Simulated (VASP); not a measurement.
Given:

```
CsSnBr3
1.0
    5.83734     0.00000     0.00000
    0.00000     5.83734     0.00000
    0.00000     0.00000     5.83734
Cs Sn Br
1 1 3
Direct
  0.00000   0.00000   0.00000
  0.50000   0.50000   0.50000
  0.50000   0.00000   0.50000
  0.00000   0.50000   0.50000
  0.50000   0.50000   0.00000
```

Method: r2SCAN meta-GGA, VASP's PBE PAW potentials (set 64) (plane waves; VASP). Run with 400 eV cut-off, 5×5×5 Γ-centred mesh, Gaussian smearing of 0.010 eV, potentials Cs_sv Sn_d Br.

Q: What does the run give for the energy per atom (σ→0)?

A: 
- energy per atom (σ→0) = -19.268 eV/atom

The structure comes from a computed database's CsSnBr3 entry (Pm-3m); how it stands against other phases isn't given here. It was relaxed first.
